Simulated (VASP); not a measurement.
```yaml
crystal:
  lattice:
    - [1.26212, -2.12885, 0.00000]
    - [1.26212, 2.12885, 0.00000]
    - [0.00000, 0.00000, 4.15811]
  atoms:
    - { symbol: Co, position: [0.33333, 0.66667, 0.25000], spin: 1.8 }
    - { symbol: Co, position: [0.67713, 0.34380, 0.75000], spin: 1.8 }
```

The base run (VASP): PBE GGA, plane waves, VASP's PBE PAW potentials (set 64). Numerical set-up: 400 eV cut-off, 15×15×8 Γ-centred mesh, first-order Methfessel-Paxton smearing of 0.10 eV, potentials Co.

One setting is varied; ΔE counts from the base run. The base run took about 3 core-minutes. Costs are core time on shared hosts, one run each; read them as rough ratios.

Pressures at a finite cut-off, here 400 eV, hold a Pulay part, which wasn't tested here.

```tsv
setting	cost over the base run	electronic steps	bands	ΔE (meV/atom)	pressure (GPa)
ISPIN = 1, the spin start removed	___	11	13	262.6	-17.18
MAGMOM = 0 0	within a factor of 2	11	13	262.6	-17.19
base run	reference	13	15	0.0	-6.14
NUPDOWN = 2	within a factor of 2	12	15	134.9	-13.60
MAGMOM = 1.8 -1.8	within a factor of 2	13	13	235.3	-9.96
NUPDOWN = 3	within a factor of 2	13	15	16.8	-8.29
NUPDOWN = 0	within a factor of 2	12	15	262.6	-17.43
NUPDOWN = 1	within a factor of 2	13	15	228.0	-16.31
MAGMOM = 3.8 3.8	within a factor of 2	13	17	0.0	-6.20
MAGMOM = 0.36 0.36	within a factor of 2	17	13	0.0	-6.18
```

What belongs in the gap?

- ISPIN = 1, the spin start removed, cost over the base run: about 1/2

Left out are runs that failed, have no time on record or changed the cell.

The compound is Co in the hcp structure. The cell was not relaxed at this level, it is distorted from the ideal structure.
